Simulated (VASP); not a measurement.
Crystal: TiSe.

```
Se Ti
1.0
     3.55900    0.00000    0.00000
    -1.77950    3.08218    0.00000
     0.00000    0.00000    6.22000
Se Ti
2 2
Direct
  0.66667 0.33333 0.75000
  0.33333 0.66667 0.25000
  0.00000 0.00000 0.50000
  0.00000 0.00000 0.00000
```

| Item | Value |
| --- | --- |
| Program | VASP 6.6.1 |
| Task | single point |
| Functional | PBEsol |
| Potentials or basis | VASP PAW PBE potentials, release 64 (Se, Ti_sv) |
| Cutoff | 520 eV |
| k mesh | 9 × 9 × 5 |
| Occupations | fermi-dirac, width 0.05 eV |
| Spin | no spin polarisation |

On this cell: pressure -0.4 GPa; largest force under 0.003 eV/Å; band gap on the k mesh none (metal or under the smearing width).

The same run follows on a disturbed copy (atoms moved at random, drawn with an rms of 0.05 Å):

```
Se Ti
1.0
     3.55900    0.00000    0.00000
    -1.77950    3.08218    0.00000
     0.00000    0.00000    6.22000
Se Ti
2 2
Direct
  0.65652 0.33864 0.74700
  0.33367 0.65990 0.24808
  0.99902 0.99529 0.50362
  0.98731 0.00609 0.99872
```

Question: What does the disturbed cell give?

Answer: The energy (extrapolated to zero smearing) moves by +7.4 meV/atom; pressure -0.2 GPa; largest force 0.465 eV/Å; band gap on the k mesh none (metal or under the smearing width).

Forces on the atoms (eV/Å):
```
Se   0.222 -0.151  0.212
Se  -0.308  0.185  0.115
Ti  -0.252  0.145 -0.363
Ti   0.337 -0.180  0.036
```

Stress tensor (GPa, compression positive):
```
-4.08  0.94  0.10
 0.94 -2.90 -0.06
 0.10 -0.06  6.48
```

Caveats: the PAW data sets were made with another functional, which shifts forces and pressure a little.

Of two timed runs behind this (PBEsol single point; inputs of 4 atoms), the shorter needed 45 s of wall time and the longer 4.3 min, on one MPI rank of Intel Xeon Platinum 8559C (Emerald Rapids). Launch command: `mpirun -np 1 vasp_std > vasp.out`. The hosts were shared, so the times are rough.
